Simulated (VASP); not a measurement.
# NbTe2 (Fm-3m) in VASP: notebook

The runs below take NbTe2 through relaxation of cell and atoms, with PBE.

All numbers are computed with VASP 6.6.1; they aren't measurements. Logs are shortened: lines on timing, memory, paths and dates and some standing lists are left out, and cuts for length are marked.

## Step 1: The cell of the first run

Symmetry: Fm-3m, No. 225, cubic system. The conventional cell has a = 6.680 Å, b = 6.680 Å, c = 6.680 Å, α = 90.00°, β = 90.00°, γ = 90.00°. Nb (site symmetry m-3m) has 8 Te at 2.89 Å within 3.8 Å. Within 3.8 Å of Te (site symmetry -43m) lie 4 Nb at 2.89 Å and 6 Te at 3.34 Å.

## Step 2: Relaxation of cell and atoms, PBE

Contents of INCAR:

```
SYSTEM = NbTe2
PREC = Accurate
ENCUT = 500
EDIFF = 1E-7
ISMEAR = -1
SIGMA = 0.1
LREAL = .FALSE.
LASPH = .TRUE.
NELM = 120
ALGO = Normal
ISIF = 3
LWAVE = .FALSE.
LCHARG = .FALSE.
GGA = PE
IBRION = 2
NSW = 80
EDIFFG = -0.03
GGA_COMPAT = .FALSE.
NELMIN = 4
```

Contents of KPOINTS:

```
regular mesh
0
G
  7 7 7
  0 0 0
```

Contents of POSCAR:

```
NbTe2
1.0
    0.0000000000      3.3400000000      3.3400000000
    3.3400000000      0.0000000000      3.3400000000
    3.3400000000      3.3400000000      0.0000000000
Nb Te
1 2
Direct
    0.0000000000      0.0000000000      0.0000000000
    0.2500000000      0.2500000000      0.2500000000
    0.7500000000      0.7500000000      0.7500000000
```

Potentials or basis: VASP PAW PBE potentials, release 64 (Nb_sv, Te).

Command:

```
$ cat potpaw_PBE.64/Nb_sv/POTCAR potpaw_PBE.64/Te/POTCAR > POTCAR
$ mpirun -np 1 vasp_std > vasp.out
```

OUTCAR:

```text
SYSTEM = NbTe2
   PREC = Accurate
   ENCUT = 500
   EDIFF = 1E-7
   ISMEAR = -1
   LREAL = .FALSE.
   LASPH = .TRUE.
   NELM = 120
   ISIF = 3
   GGA = PE
   IBRION = 2
   NSW = 80
   EDIFFG = -0.03
   NELMIN = 4

 ion  position               nearest neighbor table
   1  0.000  0.000  0.000-   3 2.89   3 2.89   3 2.89   2 2.89   3 2.89   2 2.89   2 2.89   2 2.89

   2  0.250  0.250  0.250-   1 2.89   1 2.89   1 2.89   1 2.89   3 3.34   3 3.34   3 3.34   3 3.34
                             3 3.34   3 3.34
   3  0.750  0.750  0.750-   1 2.89   1 2.89   1 2.89   1 2.89   2 3.34   2 3.34   2 3.34   2 3.34
                             2 3.34   2 3.34

  LATTYP: Found a face centered cubic cell.
 ALAT       =     6.6800000000

  Lattice vectors:

 A1 = (   0.0000000000,   3.3400000000,   3.3400000000)
 A2 = (   3.3400000000,   0.0000000000,   3.3400000000)
 A3 = (   3.3400000000,   3.3400000000,   0.0000000000)

Analysis of symmetry for initial positions (statically):
=====================================================================
 Subroutine PRICEL returns:
 Original cell was already a primitive cell.

 Routine SETGRP: Setting up the symmetry group for a
 face centered cubic supercell.

 Subroutine GETGRP returns: Found 48 space group operations
 (whereof 48 operations were pure point group operations)
 out of a pool of 48 trial point group operations.

The static configuration has the point symmetry O_h .

Analysis of symmetry for dynamics (positions and initial velocities):
=====================================================================
 Subroutine PRICEL returns:
 Original cell was already a primitive cell.

 Routine SETGRP: Setting up the symmetry group for a
 face centered cubic supercell.

 Subroutine GETGRP returns: Found 48 space group operations
 (whereof 48 operations were pure point group operations)
 out of a pool of 48 trial point group operations.

The dynamic configuration has the point symmetry O_h .

 Subroutine INISYM returns: Found 48 space group operations
 (whereof 48 operations are pure point group operations),
 and found     1 'primitive' translations

----------------------------------------------------------------------------------------

                                     Primitive cell

  volume of cell :      74.5194

  direct lattice vectors                    reciprocal lattice vectors
     0.000000000  3.340000000  3.340000000    -0.149700599  0.149700599  0.149700599
     3.340000000  0.000000000  3.340000000     0.149700599 -0.149700599  0.149700599
     3.340000000  3.340000000  0.000000000     0.149700599  0.149700599 -0.149700599

  length of vectors
     4.723473298  4.723473298  4.723473298     0.259289043  0.259289043  0.259289043

  position of ions in fractional coordinates (direct lattice)
     0.000000000  0.000000000  0.000000000
     0.250000000  0.250000000  0.250000000
     0.750000000  0.750000000  0.750000000

  ion indices of the primitive-cell ions
   primitive index   ion index
                 1           1
                 2           2
                 3           3

----------------------------------------------------------------------------------------

 KPOINTS: regular mesh

Automatic generation of k-mesh.
 Grid dimensions read from file:
 generate k-points for:    7    7    7

 Generating k-lattice:

  Cartesian coordinates                     Fractional coordinates (reciprocal lattice)
    -0.021385800  0.021385800  0.021385800     0.142857143  0.000000000  0.000000000
     0.021385800 -0.021385800  0.021385800     0.000000000  0.142857143  0.000000000
     0.021385800  0.021385800 -0.021385800     0.000000000  0.000000000  0.142857143

  Length of vectors
     0.037041292  0.037041292  0.037041292

  Shift w.r.t. Gamma in fractional coordinates (k-lattice)
     0.000000000  0.000000000  0.000000000

 Subroutine IBZKPT returns following result:
 ===========================================

 Found     20 irreducible k-points:

 Following reciprocal coordinates:
            Coordinates               Weight
  0.000000  0.000000  0.000000      1.000000
  0.142857  0.000000  0.000000      8.000000
  0.285714  0.000000  0.000000      8.000000
  0.428571  0.000000  0.000000      8.000000
  0.142857  0.142857  0.000000      6.000000
  0.285714  0.142857  0.000000     24.000000
[... 12 lines left out ...]
 -0.428571  0.428571  0.142857     24.000000
 -0.285714  0.428571  0.142857     24.000000
   k-points           NKPTS =     20   k-points in BZ     NKDIM =     20   number of bands    NBANDS=     16
   number of dos      NEDOS =    301   number of ions     NIONS =      3
   total plane-waves  NPLWV =  46656
   dimension x,y,z NGX =    36 NGY =   36 NGZ =   36
   dimension x,y,z NGXF=    72 NGYF=   72 NGZF=   72
   ions per type =               1   2
   NGX,Y,Z   is equivalent  to a cutoff of  12.67, 12.67, 12.67 a.u.
   NGXF,Y,Z  is equivalent  to a cutoff of  25.34, 25.34, 25.34 a.u.
 SYSTEM =  NbTe2
   PREC   = accura    normal or accurate (medium, high low for compatibility)
   ISTART =      0    job   : 0-new  1-cont  2-samecut
   ICHARG =      2    charge: 1-file 2-atom 10-const
   ISPIN  =      1    spin polarized calculation?
   LNONCOLLINEAR =      F non collinear calculations
   LSORBIT =      F    spin-orbit coupling
   LASPH  =      T    aspherical Exc in radial PAW
   ENCUT  =  500.0 eV  36.75 Ry    6.06 a.u.   8.61  8.61  8.61*2*pi/ulx,y,z
   NELM   =    120;   NELMIN=  4; NELMDL= -5     # of ELM steps
   EDIFF  = 0.1E-06   stopping-criterion for ELM
   LREAL  =      F    real-space projection
   EDIFFG = -.3E-01   stopping-criterion for IOM
   NSW    =     80    number of steps for IOM
   IBRION =      2    ionic relax: 0-MD 1-quasi-New 2-CG
   NFREE  =      1    steps in history (QN), initial steepest desc. (CG)
   ISIF   =      3    stress and relaxation
   ISYM   =      2    0-nonsym 1-usesym 2-fastsym
   POTIM  = 0.5000    time-step for ionic-motion
   TEBEG  =    0.0;   TEEND  =   0.0 temperature during run
   PSTRESS=    0.0 pullay stress
   NELECT =      25.0000    total number of electrons
   NUPDOWN=      -1.0000    fix difference up-down
   EMIN   =  10.00;   EMAX   =-10.00  energy-range for DOS
   EFERMI =   0.00;   METHOD = LEGACY
   ISMEAR =    -1;   SIGMA  =   0.10  broadening in eV -4-tet -1-fermi 0-gaus
   EFERMI_NEDOS =   21; number of points for ismear=-14 and -15
   IALGO  =     38    algorithm
   IMIX   =      4    mixing-type and parameters
     AMIX     =   0.40;   BMIX     =  1.00
     AMIX_MAG =   1.60;   BMIX_MAG =  1.00
  volume/ion in A,a.u.               =      24.84       167.63
  Fermi-wavevector in a.u.,A,eV,Ry     =   1.137536  2.149631 17.605768  1.293987
  Thomas-Fermi vector in A             =   2.274241
   LORBIT       =      0    0 simple, 1 ext, 2 COOP (PROOUT), +10 PAW based schemes
   GGA     = PE    functional components
   LHFCALC =     F    Hartree Fock is set to
   AEXX    =    0.0000 exact exchange contribution
   IVDW    =     0    specifies the selected vdW correction
   LEPSILON=     F    determine dielectric tensor
   LRPA    =     F    only Hartree local field effects (RPA)
 conjugate gradient relaxation of ions
 non-spin polarized calculation
  energy-cutoff  :      500.00
  volume of cell :       74.52
 maximum number of plane-waves:      1917
   NGX = 17   NGY = 17   NGZ = 17

--------------------------------------- Ionic step        1  -------------------------------------------

 number of electron      24.9999999 magnetization

 Free energy of the ion-electron system (eV)
  ---------------------------------------------------
  ext. energy  EPLUGINS =         0.00000000
  ---------------------------------------------------
  free energy    TOTEN  =       -16.36391743 eV

  energy without entropy =      -16.19952222  energy(sigma->0) =      -16.28171982

------------------------ aborting loop because EDIFF is reached ----------------------------------------

  FORCE on cell =-STRESS in cart. coord.  units (eV):
  Direction    XX          YY          ZZ          XY          YZ          ZX
  --------------------------------------------------------------------------------------
  -------------------------------------------------------------------------------------
  Total        3.5250210      3.5250210      3.5250210      0.0000000      0.0000000      0.0000000
  in kB       75.7884276     75.7884276     75.7884276      0.0000000      0.0000000      0.0000000
  external PRESSURE =      75.7884276 kB  Pullay stress =       0.0000000 kB
[... 22 lines left out ...]
  energy  without entropy=      -16.1995222160  energy(sigma->0) =      -16.28171982

--------------------------------------- Ionic step        2  -------------------------------------------

 number of electron      24.9999997 magnetization

 E-fermi :   7.0572     XC(G=0):  -9.7232

 val. band max:        7.0396699603   @ k =  -0.4286   0.1429   0.0000
 cond. band min:       7.0739390604   @ k =  -0.2857   0.4286   0.1429
 fundamental gap:      0.0342691001
 Fermi energy:         7.0571809999

 k-point     1 :       0.0000    0.0000    0.0000
  band No.  band energies     occupation
      1     -48.4916      2.00000
      2     -24.5220      2.00000
      3     -24.5220      2.00000
      4     -24.5220      2.00000
      5      -5.6381      2.00000
      6      -2.4026      2.00000
[... 8 lines left out ...]
     15      10.0040      0.00000
     16      10.0042      0.00000
[... 393 lines left out ...]
  energy  without entropy=      -16.1883563857  energy(sigma->0) =      -16.28332418

--------------------------------------- Ionic step        3  -------------------------------------------

 number of electron      25.0000002 magnetization

 Free energy of the ion-electron system (eV)
  ---------------------------------------------------
  ext. energy  EPLUGINS =         0.00000000
  ---------------------------------------------------
  free energy    TOTEN  =       -16.50392856 eV

  energy without entropy =      -16.32765480  energy(sigma->0) =      -16.41579168

 E-fermi :   8.0446     XC(G=0): -10.0983

 val. band max:        8.0217470392   @ k =   0.2857   0.1429   0.0000
 cond. band min:       8.0478277695   @ k =  -0.2857   0.4286   0.1429
 fundamental gap:      0.0260807303
 Fermi energy:         8.0445671457

 k-point     1 :       0.0000    0.0000    0.0000
  band No.  band energies     occupation
      1     -47.2904      2.00000
      2     -23.3533      2.00000
      3     -23.3533      2.00000
      4     -23.3533      2.00000
      5      -5.1267      2.00000
      6      -1.3150      2.00000
[... 8 lines left out ...]
     15      11.4046      0.00000
     16      11.4046      0.00000
[... 389 lines left out ...]
  FREE ENERGIE OF THE ION-ELECTRON SYSTEM (eV)
  ---------------------------------------------------
  free  energy   TOTEN  =       -16.5039285622 eV

  energy  without entropy=      -16.3276547974  energy(sigma->0) =      -16.41579168

 reached required accuracy - stopping structural energy minimisation
```

It took 2.3 min on 1 thread of Intel Xeon Platinum 8259CL at 2.50GHz (Skylake/Cascade Lake), shared host; peak memory 0.22 GiB.

What came out:

```yaml
Free_energy: -16.5039 eV
Relaxed_volume: 26.99 Å³/atom
Relaxed_cell: a = 4.856 Å, b = 4.856 Å, c = 4.856 Å, α = 60.00°, β = 60.00°, γ = 60.00°
Space_group_after_relaxing_to_0.1_Å: Fm-3m (No. 225)
Energy_gained_by_relaxing: 46.7 meV/atom
Ionic_steps: 3
Pressure_after_relaxing: -0.1 GPa
Band_gap_on_the_k_mesh: zero (an odd number of electrons rules out a gap without spin polarisation)
```

The path:
| step | energy change (eV) | largest force (eV/Å) | pressure (GPa) | volume (Å³) |
| --- | --- | --- | --- | --- |
| 1 | 0.0000 | 0.0000 | 7.58 | 74.52 |
| 2 | -0.0144 | 0.0000 | -5.31 | 87.92 |
| 3 | -0.1400 | 0.0000 | -0.07 | 80.98 |

Final structure:
```cif
data_structure
_symmetry_space_group_name_H-M 'P 1'
_symmetry_Int_Tables_number 1
_cell_length_a 4.8563
_cell_length_b 4.8563
_cell_length_c 4.8563
_cell_angle_alpha 60.000
_cell_angle_beta 60.000
_cell_angle_gamma 60.000
_cell_volume 80.98
loop_
_atom_site_label
_atom_site_type_symbol
_atom_site_fract_x
_atom_site_fract_y
_atom_site_fract_z
_atom_site_occupancy
Nb1 Nb 0.00000 0.00000 0.00000 1
Te1 Te 0.25000 0.25000 0.25000 1
Te2 Te 0.75000 0.75000 0.75000 1
```

Caveat: spin-orbit coupling is left out, which moves the levels of the heavy elements; an odd number of electrons without spin polarisation forces a metal; a magnetic or distorted state may lie lower.

## Step 3: Relaxation of cell and atoms, PBE, target pressure 10 GPa, at which the enthalpy is minimised

Contents of INCAR:

```
PREC = Accurate
ENCUT = 500
EDIFF = 1E-7
ISMEAR = -1
SIGMA = 0.1
LREAL = F
LASPH = T
NELM = 120
ALGO = Normal
ISIF = 3
LWAVE = F
LCHARG = F
GGA = PE
IBRION = 2
NSW = 80
EDIFFG = -0.03
PSTRESS = 100.0
GGA_COMPAT = F
NELMIN = 4
```

Contents of KPOINTS:

```
regular mesh
0
Gamma
  7 7 7
```

POSCAR is that of step 2.

Potentials or basis: VASP PAW PBE potentials, release 64 (Nb_sv, Te).

Command:

```
$ cat potpaw_PBE.64/Nb_sv/POTCAR potpaw_PBE.64/Te/POTCAR > POTCAR
$ mpirun -np 1 vasp_std > vasp.out
```

It took 99 s on 1 thread of Intel Xeon Platinum 8259CL at 2.50GHz (Skylake/Cascade Lake), shared host; peak memory 0.23 GiB.

Results (log left out):

| Item | Value |
| --- | --- |
| Free energy | -16.2786 eV |
| Relaxed volume | 24.32 Å³/atom |
| Relaxed cell | a = 4.690 Å, b = 4.690 Å, c = 4.690 Å, α = 60.00°, β = 60.00°, γ = 60.00° |
| Space group after relaxing (to 0.1 Å) | Fm-3m (No. 225) |
| Energy change on relaxing (the run minimises the enthalpy) | +28.4 meV/atom |
| Ionic steps | 3 |
| Pressure after relaxing | 10.0 GPa |
| Band gap on the k mesh | zero (an odd number of electrons rules out a gap without spin polarisation) |

Step by step:
| step | energy change (eV) | largest force (eV/Å) | pressure (GPa) | volume (Å³) |
| --- | --- | --- | --- | --- |
| 1 | 0.0000 | 0.0000 | 7.58 | 74.52 |
| 2 | 0.2668 | 0.0000 | 14.23 | 70.54 |
| 3 | 0.0853 | 0.0000 | 9.99 | 72.96 |

Final structure:
```
Nb Te
1.0
     0.00000    3.31651    3.31651
     3.31651    0.00000    3.31651
     3.31651    3.31651    0.00000
Nb Te
1 2
Direct
  0.00000 0.00000 0.00000
  0.25000 0.25000 0.25000
  0.75000 0.75000 0.75000
```

Levels at points of the mesh, in eV from the Fermi level:
| k point | band 11 | band 12 | band 13 | band 14 | band 15 | band 16 |
| --- | --- | --- | --- | --- | --- | --- |
| (0.00, 0.00, 0.00) | -0.55 | 0.06 | 0.06 | 0.06 | 3.40 | 3.40 |

Caveat: the cell is relaxed towards a set pressure, so the run minimises the enthalpy, not the energy; spin-orbit coupling is left out, which moves the levels of the heavy elements; an odd number of electrons without spin polarisation forces a metal; a magnetic or distorted state may lie lower.

[end of part 1 of 2]

The gap in the log of VASP goes by the Fermi energy; the results here count the filled bands.